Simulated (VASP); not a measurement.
SrTe (rock salt), at 0.96 of the tabulated volume:

```yaml
crystal:
  lattice:
    - [0.00000, 3.28499, 3.28499]
    - [3.28499, 0.00000, 3.28499]
    - [3.28499, 3.28499, 0.00000]
  atoms:
    - { symbol: Sr, position: [0.00000, 0.00000, 0.00000] }
    - { symbol: Te, position: [0.50000, 0.50000, 0.50000] }
```

The lowest empty band near X, direction across the valley's axis, from PBE with spin-orbit coupling in VASP (PAW); its two spin partners are averaged. The gap over the points computed is 1.30 eV, and the next band on that side lies 2.46 eV away at the edge.

Run with 400 eV cut-off, 8×8×8 Γ-centred mesh, Gaussian smearing of 0.050 eV, potentials Sr_sv Te.

```
distance from the edge in k (1/Å)  distance in energy (meV)
---------------------------------  ------------------------
0.018                                                   5.1
0.025                                                   9.9
0.035                                                  19.3
0.050                                                  39.3
0.070                                                  76.2
```

Task: Fit E(1 + αE) = ħ²k²/2m* (ħ²/2m0 = 3.810 eV Å²) and predict the row at 0.095 1/Å.

Result: Least squares on the energies gives the electron mass m* = 0.240 m0 and α = 0.27 per eV, and so 138.1 meV. The run gave 138.1 meV, -0.0 meV from the fit.

Left out are points under 3 meV from the edge, since the levels carry 0.1 meV, and points farther than half the way to the next band.

The compound is SrTe in the rock salt structure. The cell was not relaxed at this level.
